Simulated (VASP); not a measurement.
Input of a VASP 6.6.1 run:

The input INCAR:

```
  ALGO = Normal
  DIPOL = 0.5 0.5 0.500
  EDIFF = 1E-7
  ENCUT = 520
  GGA = PE
  IDIPOL = 3
  ISIF = 2
  ISMEAR = 0
  IVDW = 12
  LASPH = True
  LCHARG = True
  LDIPOL = True
  LELF = True
  LREAL = False
  LVACPOTAV = True
  LVHAR = True
  LWAVE = False
  NBANDS = 15
  NELM = 80
  PREC = Accurate
  SIGMA = 0.1
```

The input KPOINTS:

```
k-points
0
Gamma
  6 6 1
```

The input POSCAR:

```
MgIBr
1.0
    3.6848193600      0.0000000000      0.0000000000
   -1.8424096800      3.1911471741      0.0000000000
    0.0000000000      0.0000000000     32.0000000000
Mg Br I
1 1 1
Direct
    0.0000000000      0.0000000000      0.5000000000
    0.3333333333      0.6666666667      0.5488331296
    0.6666666667      0.3333333333      0.4511668704
```

Potentials or basis: VASP PAW PBE potentials, release 64 (Mg, Br, I).

The run is started by

```bash
$ cat potpaw_PBE.64/Mg/POTCAR potpaw_PBE.64/Br/POTCAR potpaw_PBE.64/I/POTCAR > POTCAR
$ mpirun -np 1 vasp_std > vasp.out
```

(1) Estimate the largest force.

(2) Estimate the dispersion energy per atom.

Results:

(1) 1.943 eV/Å.

(2) -0.256 eV.

Cost: the PBE+D3(BJ) single point behind this (3 atoms in its input) needed 83 s of wall time on one MPI rank of Intel Xeon 6975P-C (Granite Rapids). The host was shared with other jobs, which can slow a run.
